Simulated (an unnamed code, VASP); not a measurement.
**BeB3: VASP beside the unnamed code**

```
CELL_PARAMETERS angstrom
2.91886 0.00000 0.00000
0.00000 2.91886 0.00000
0.00000 0.00000 2.91886
ATOMIC_POSITIONS crystal
Be 0.00000 0.00000 0.00000
B 0.50000 0.50000 0.00000
B 0.00000 0.50000 0.50000
B 0.50000 0.00000 0.50000
```

Change from the starting cell: species swapped into the Ti3Cu type (P4/mmm, No. 123).

Alike in both runs: task relaxation of cell and atoms; functional PBE; k mesh 16 × 16 × 16; occupations gaussian, width 0.1 eV; no spin polarisation.

```csv
,VASP,unnamed code
version,VASP 6.6.1,unnamed code
potentials or method,"VASP PAW PBE potentials, release 64 (Be, B)","scalar-relativistic, plane waves, PAW"
plane-wave cutoff (eV),600,420
valence electrons in the cell,11,11
```

|  | VASP | unnamed code | unnamed code less VASP |
| --- | --- | --- | --- |
| gap on the k mesh at the Fermi level, each at its own relaxed structure (eV) | none | none | - |
| relaxed volume (Å³/atom) | 6.23 | 6.22 | -0.005 |
| relaxed cell length with the largest relative difference (Å) | 2.920 | 2.920 | -0.0008 |

A gap of «none» marks a metal or a gap that the smearing closes.

Time and hardware:

|  | VASP | unnamed code |
| --- | --- | --- |
| wall time | not given | 5.4 s |
| run on | 1 core | 1 thread |
| processor | Intel Xeon Platinum 8488C (Sapphire Rapids) | Intel Xeon 6975P-C (Granite Rapids) |
| launch command | `mpirun -np 1 vasp_std > vasp.out` | `dft run input.yaml --threads 1 --pin off --max-ram 2048MiB --backend cpu --events-out ev --progress --plain --runs-dir out` |

Each run was timed once on a shared host, so it is rough. The unnamed code's time covers its whole relaxation, of 4 steps. The unnamed code was a development build.
